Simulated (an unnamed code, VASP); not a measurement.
**InSe: VASP beside the unnamed code**

Aim: how closely do two programs agree when they are given the same cell, functional and k mesh? The cell is taken from a series of runs on this material, whose earlier steps may have relaxed, scaled, displaced or heated it; both programs get it as it stands.

Method: plane waves, with VASP 6.6.1 beside it; PBEsol, in the unnamed code.

## 1. The structure

The cell holds 4 atoms: 2 In and 2 Se. Its edges and angles: a = 4.196 Å, b = 4.047 Å, c = 34.100 Å, α = 90.0°, β = 90.0°, γ = 121.2°. Vacuum lies along c.

## 2. The unnamed code: zone-centre phonons, PBEsol

The unnamed code runs on its PAW soft_1 files.

Second derivatives magnify differences that forces hide, and they need a tight electronic threshold.

input.yaml

```yaml
crystal:
  lattice:
    - [4.1958903663, 0.0, 0.0]
    - [-2.0979451832, 3.4607120465, 0.0]
    - [0.0, 0.0, 34.09996]
  atoms:
    - { symbol: In, position: [0.3304394492, 0.6608788985, 0.3633359988] }
    - { symbol: In, position: [0.3304394492, 0.6608788985, 0.2818260483] }
    - { symbol: Se, position: [0.6695605508, 0.3391211015, 0.3992955435] }
    - { symbol: Se, position: [0.6695605508, 0.3391211015, 0.2458665036] }
  periodic: [true, true, false]
kpoints:
  mp_grid: { grid: [9, 9, 1] }
hamiltonian:
  xc: pbesol
  pseudopotentials: { kind: paw, paw: { folder: soft_1 }, xc_functional: pbe }
scf:
  occupations: { method: fixed }
output:
  eigenvalues: true
phonons:
  method: dfpt
```

Launch:

```sh
$ dft run input.yaml --threads 4 --pin off --max-ram 16384MiB --backend cpu --events-out ev --progress --plain --runs-dir out
```

Numbers of over 12 decimals in the logs are rounded to 6 here.

Output:

```text
Warning: crystal.symmetry: narrowed to the stabiliser of the run's FFT grids — unitary ops 4 → 2. A phonons.method: dfpt run fills in the rows of the dynamical matrix that it does not solve by its symmetry operations, which is exact only for operations that map its FFT grids onto themselves: filled in by any other, the frequencies could depend on the order in which like atoms are typed, or, by more than the grids' own error, on where the crystal sits among the grids' points. Excluded: 2 operations. The run can therefore solve more perturbations, solve them on more k-points, or both, and cost more. [rest of the remark cut]
Engine: dft, aarch64-unknown-linux-gnu
Pseudopotentials: kind: paw
Pseudopotential: In, paw, valence charge 13, recommended cutoff 420 eV (normal), soft_1/In.paw
Pseudopotential: Se, paw, valence charge 16, recommended cutoff 420 eV (normal), soft_1/Se.paw
Functional definition: PBEsol
  exchange = pbesol_x
  correlation = pbesol_c
Crystal: 4 atoms, lattice volume = 495.158 Å³
Basis set: ecut = 420 eV, 9597 PW (Γ), exchange–correlation on 60×60×480 points (8 copies of the dense FFT grid, shifted against one another)
Bands: 35, of which v1, the nominal top of the filled ones, is band 29 counted from 1 (28 counted from 0)
Symmetry: 4 space group operations
k-points: 25 of 81 (irreducible under 2 space group operations, time reversal used)
Non-local potential: In, projectors of the file, l = 0: 2, l = 1: 2, l = 2: 2, l = 3: 1
Non-local potential: Se, projectors of the file, l = 0: 2, l = 1: 2, l = 2: 3, l = 3: 1
PAW form: soft (Blöchl's): semilocal exchange-correlation on the pseudo side does not see the compensation charge
PAW frozen core: In, regenerated for the run's functional, and the local potential with it (the file was generated under x = pbe(κ = 0.804, μ = 0.219515), c = pbe(β = 0.066725))
PAW frozen core: Se, regenerated for the run's functional, and the local potential with it (the file was generated under x = pbe(κ = 0.804, μ = 0.219515), c = pbe(β = 0.066725))
PAW one-centre angular grid: In, 590 points (default); XC on 64 Gauss nodes
PAW one-centre angular grid: Se, 590 points (default); XC on 64 Gauss nodes
Initial density: superposition of atomic densities (neutral atoms: chi_scale 0, normalization atom)
Initial wavefunctions: pseudopotential atomic-orbital guess
Functional: x = pbesol(κ = 0.804, μ = 0.123457), c = pbesol(β = 0.046)
iter 1 solved again at ethr=3.05e-3 eV; its pass at ethr=3.10e-3 eV (dr2=1.77e0 eV) is discarded
SCF iter   1: F=—  HF=-21901.691858 eV  |F-HF|=—  |Δ(HF+E_count)|=         —  Δρ=1.40e-2  dr2=1.79e0  ethr=3.05e-3  ⟨swp⟩=1.0  Hψ=4643  notcnv=0  defer=84
preconditioner: auto → Resta (q_TF=auto, 1.908 Å⁻¹)  ε∞=1.6  [insulator: Δε(μ)=1.366 eV  Ē_g=13.478 eV  n_scr=70 (ndim 8)  ℏωp=10.3 eV  f_vac=0.736  ε∞_Penn≈1.6  vacuum switching on, ρ_ref=1.3e-2 e/Å³]
SCF iter   2: F=—  HF=-21901.288155 eV  |F-HF|=—  |Δ(HF+E_count)|=   4.04e-1  Δρ=7.14e-3  dr2=5.14e-1  ethr=3.05e-3  ⟨swp⟩=4.2  Hψ=1708  notcnv=0  defer=100
SCF iter   3: F=—  HF=-21901.221954 eV  |F-HF|=—  |Δ(HF+E_count)|=   6.62e-2  Δρ=3.90e-3  dr2=1.38e-1  ethr=8.86e-4  ⟨swp⟩=4.2  Hψ=1743  notcnv=0  defer=99
SCF iter   4: F=—  HF=-21901.203935 eV  |F-HF|=—  |Δ(HF+E_count)|=   1.80e-2  Δρ=1.61e-3  dr2=1.43e-2  ethr=2.38e-4  ⟨swp⟩=3.6  Hψ=1398  notcnv=0  defer=100
SCF iter   5: F=—  HF=-21901.202354 eV  |F-HF|=—  |Δ(HF+E_count)|=   1.58e-3  Δρ=3.71e-4  dr2=6.91e-4  ethr=2.47e-5  ⟨swp⟩=2.5  Hψ=1253  notcnv=0  defer=100
SCF iter   6: F=—  HF=-21901.202556 eV  |F-HF|=—  |Δ(HF+E_count)|=   2.03e-4  Δρ=1.08e-4  dr2=4.12e-5  ethr=1.19e-6  ⟨swp⟩=3.3  Hψ=2057  notcnv=0  defer=100
SCF iter   7: F=—  HF=-21901.202561 eV  |F-HF|=—  |Δ(HF+E_count)|=   4.98e-6  Δρ=3.18e-5  dr2=2.94e-6  ethr=7.11e-8  ⟨swp⟩=2.4  Hψ=1446  notcnv=0  defer=100
SCF iter   8: F=—  HF=-21901.202597 eV  |F-HF|=—  |Δ(HF+E_count)|=   3.51e-5  Δρ=7.25e-6  dr2=2.66e-7  ethr=5.07e-9  ⟨swp⟩=2.9  Hψ=1767  notcnv=0  defer=100
SCF iter   9: F=—  HF=-21901.202596 eV  |F-HF|=—  |Δ(HF+E_count)|=   1.53e-7  Δρ=2.50e-6  dr2=1.96e-8  ethr=4.59e-10  ⟨swp⟩=2.9  Hψ=1791  notcnv=0  defer=100
SCF iter  10: F=—  HF=-21901.202596 eV  |F-HF|=—  |Δ(HF+E_count)|=   2.35e-9  Δρ=4.57e-7  dr2=1.28e-9  ethr=3.37e-11  ⟨swp⟩=2.8  Hψ=1611  notcnv=0  defer=100
SCF iter  11: F=—  HF=-21901.202596 eV  |F-HF|=—  |Δ(HF+E_count)|=  2.95e-10  Δρ=1.37e-7  dr2=1.15e-10  ethr=2.21e-12  ⟨swp⟩=2.9  Hψ=1567  notcnv=0  defer=100
SCF iter  12: F=-21901.202596 eV  HF=-21901.202596 eV  |F-HF|=5.09e-11  |Δ(HF+E_count)|=  5.82e-11  Δρ=5.58e-8  dr2=2.79e-11  ethr=1.00e-12  ⟨swp⟩=25.1  Hψ=8093  notcnv=0
SCF 1 converged in 12 iterations: F = -21901.202596 eV  dr2 = 2.79e-11
  greatest PAW one-centre occupation: 1.000 electrons in one spin orbital (limit 2), on the Se atom at site 3 (counted from 0), in its partial waves of l = 2
DFPT response loops at Γ: preconditioner auto → none (the input reference at scf.mixing.eps_inf says where Resta's filter doesn't serve); β = 0.50; Broyden in place of MSR1
SCF converged after 12 iterations
Free energy (F): -21901.202596 eV
Harris-Foulkes:  -21901.202596 eV  (|F-HF|=5.09e-11)
Internal energy: -21901.202596 eV  (E = F + TS)
E sigma→0 (E₀):  -21901.202596 eV
Fermi energy:    -5.869841 eV
--- Per-component energies (eV) ---
  E_band       = -1637.653891
  E_kinetic    = 657.054226
  E_local      = -133907.767082  (includes V_loc(G=0)·N_el)
  E_nonlocal   = -48.204344
  E_hartree    = 66476.322591
  E_xc         = -450.896688
  E_vxc        = -357.707421  (∫ρ·V_xc dr)
  E_paw        = -12448.921691  (= ΣΔE_a)
  E_vpaw       = -933.673336  (= ΣTr[D̂ρ^β])
  E_aug_tail   = -0.000474  (compensation charges beyond the density's cutoff)
  E_ewald      = 57818.722154
  E_core_change = 2.488711  (= ΣΔE_core)
  E_smearing   = -0.000000  (= −TS)
  E_closure    = -0.000000  (closes the sum)
  Σ components = -21901.202596   (vs F -21901.202596, Δ=0.00e0)
--- Band table (eV; the first three rows and the last of 25) ---
  k-point 0: bands = [... 25 lower, -6.6852, -6.5289, -6.4465, -5.9572, -4.6787, -3.5127, -1.3424 (-1.3424°), -1.0512 (-1.0512°), ... 2 higher]
  k-point 1: bands = [... 25 lower, -7.0425, -6.9410, -6.8291, -5.8698, -4.0833, -3.0125, -1.6237 (-1.6237°), -1.2027 (-1.2027°), ... 2 higher]
  k-point 2: bands = [... 25 lower, -7.5931, -7.3074, -7.1559, -5.9085, -3.5548, -3.2225, -1.3963, -1.0393 (-1.0393°), ... 2 higher]
  k-point 24: bands = [... 25 lower, -8.3135, -8.0481, -7.4586, -6.4175, -2.8456, -2.8449, -1.8720, -0.5083, ... 2 higher]
  ° read free of the cell's end (the report's vacuum.weakly_bound_levels)
--- Phonons (Γ-DFPT): 12 representative perturbations + reference, on 25 of 81 k-points (Σ response iterations 46) ---
  ASR residual: 8.918e-5 → 0.000e0 eV/Å²; symmetrization residual: 3.110e-5 eV/Å²
  The last average, over the group as it would stand without the narrowing to the FFT grids, took up to 6.763e-6 eV/Å² of the zone centre's force constants
  ASR residual per site (eV/Å²): 3.07e-5 3.45e-5 8.92e-5 7.78e-5
  Γ frequencies (cm⁻¹): 0.00 0.00 0.00 35.51 36.81 103.12 161.27 164.71 165.88 168.93 187.89 216.74
  non-analytic LO–TO correction: not included (Born effective charges unavailable; polar crystals: no LO–TO splitting at Γ)
```

Run time: 3 min. Hardware: 4 threads of Arm Neoverse V1, shared host; peak memory 2 GiB.

(Continued in part 2 of 3.)

[Lines on the potential files, build, host, timing and source positions are cut from VASP's logs without a mark.]

[Logs are printed without paths, hosts, clocks, repeated set-up lines and the standing remarks that a program may print on its own settings, such as how far it seeks lower states.]

[Hosts, paths, dates, database ids (printed as entryN), source tags and the programs' standing remarks are cut or masked in the printed files.]

[VASP runs that did not converge can be left out without a line of their own.]
